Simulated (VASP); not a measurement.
These are PBE GGA, VASP's PBE PAW potentials (set 64) (plane waves; VASP 6.6.1) values and carry that method's errors.

Input for VASP

File KPOINTS:
```
kpoints
0
gamma
 10 10 10
0 0 0
```

### POSCAR
```
ScAs
1
    0.0000000000     2.7411250000     2.7411250000
    2.7411250000     0.0000000000     2.7411250000
    2.7411250000     2.7411250000     0.0000000000
Sc As
1 1
Direct
  0.0000000000   0.0000000000   0.0000000000
  0.5000000000   0.5000000000   0.5000000000
```

**INCAR**
```
ISIF = 2   ! forces and stress, cell fixed
SYSTEM = ScAs
PREC = Accurate
EDIFF = 1E-6   ! SCF stop (eV)
ALGO = Normal   ! blocked Davidson
NELM = 100
LCHARG = .FALSE.
LREAL = .FALSE.
LWAVE = .FALSE.
ISMEAR = 1
LASPH = .TRUE.
SIGMA = 0.1   ! width (eV)
GGA = PE   ! PBE
ENCUT = 550   ! plane-wave cut-off (eV)
LMAXMIX = 4   ! l cut-off of mixed one-centre charges
```

POTCAR, in this order: Sc_sv As (PBE.64 set). Program: vasp_std.

What VASP printed:

### OUTCAR
```
 ion  position               nearest neighbor table
   1  0.000  0.000  0.000-   2 2.74   2 2.74   2 2.74   2 2.74   2 2.74   2 2.74
   2  0.500  0.500  0.500-   1 2.74   1 2.74   1 2.74   1 2.74   1 2.74   1 2.74
  LATTYP: Found a face centered cubic cell.
 ALAT       =     5.4822500000
 Subroutine PRICEL returns:
 Original cell was already a primitive cell.
 Subroutine GETGRP returns: Found 48 space group operations
The static configuration has the point symmetry O_h .
The dynamic configuration has the point symmetry O_h .
 Subroutine INISYM returns: Found 48 space group operations
 Subroutine IBZKPT returns following result:
 Found     47 irreducible k-points:

 Following reciprocal coordinates:
            Coordinates               Weight
  0.000000  0.000000  0.000000      1.000000
  0.100000  0.000000  0.000000      8.000000
  0.200000  0.000000  0.000000      8.000000
  0.300000  0.000000  0.000000      8.000000
  0.400000  0.000000  0.000000      8.000000
  0.500000  0.000000  0.000000      4.000000
  0.100000  0.100000  0.000000      6.000000
  0.200000  0.100000  0.000000     24.000000
  0.300000  0.100000  0.000000     24.000000
...
```

**OSZICAR**
```
       N       E                     dE             d eps       ncg     rms          rms(c)
DAV:   1     0.117355177094E+03    0.11736E+03   -0.74877E+03  1128   0.137E+03
DAV:   2    -0.828175681836E+01   -0.12564E+03   -0.12170E+03  1132   0.386E+02
DAV:   3    -0.153913136143E+02   -0.71096E+01   -0.66817E+01  1804   0.858E+01
DAV:   4    -0.155795182367E+02   -0.18820E+00   -0.18187E+00  1672   0.106E+01
DAV:   5    -0.155843899930E+02   -0.48718E-02   -0.48683E-02  1500   0.156E+00    0.835E+00
DAV:   6    -0.136935876027E+02    0.18908E+01   -0.58381E+00  1844   0.300E+01    0.249E+00
DAV:   7    -0.136729627959E+02    0.20625E-01   -0.19081E-01  1928   0.420E+00    0.140E+00
DAV:   8    -0.136687277702E+02    0.42350E-02   -0.42156E-02  1728   0.259E+00    0.383E-01
DAV:   9    -0.136665136384E+02    0.22141E-02   -0.10057E-02  1840   0.139E+00    0.157E-01
DAV:  10    -0.136667949260E+02   -0.28129E-03   -0.13006E-03  1860   0.506E-01    0.124E-01
DAV:  11    -0.136665675609E+02    0.22737E-03   -0.82518E-04  1812   0.387E-01    0.129E-02
DAV:  12    -0.136665682236E+02   -0.66265E-06   -0.15593E-05  1836   0.394E-02    0.413E-03
DAV:  13    -0.136665685317E+02   -0.30815E-06   -0.64388E-07   968   0.133E-02
   1 F= -.13666569E+02 E0= -.13666299E+02  d E =-.807534E-03
```

**OUTCAR**
```
------------------------ aborting loop because EDIFF is reached ----------------------------------------
  FORCE on cell =-STRESS in cart. coord.  units (eV):
  Direction    XX          YY          ZZ          XY          YZ          ZX
  --------------------------------------------------------------------------------------
  Total        0.0874988      0.0874988      0.0874988      0.0000000      0.0000000     -0.0000000
  in kB        3.4032680      3.4032680      3.4032680      0.0000000      0.0000000     -0.0000000
  external PRESSURE =       3.4032680 kB  Pullay stress =       0.0000000 kB
  volume of cell :       41.19
      direct lattice vectors                 reciprocal lattice vectors
     0.000000000  2.741125000  2.741125000    -0.182406858  0.182406858  0.182406858
     2.741125000  0.000000000  2.741125000     0.182406858 -0.182406858  0.182406858
     2.741125000  2.741125000  0.000000000     0.182406858  0.182406858 -0.182406858
  FREE ENERGIE OF THE ION-ELECTRON SYSTEM (eV)
  ---------------------------------------------------
  free  energy   TOTEN  =       -13.6665685317 eV

  energy  without entropy=      -13.6657609978  energy(sigma->0) =      -13.66629935
```
(Selected blocks of OUTCAR.)

The structure comes from a computed database's ScAs entry (Fm-3m); how it stands against other phases isn't given here. The cell was not relaxed at this level. The run is one of a series of settings (ENCUT = 550 against the base run), some of them coarse on purpose.
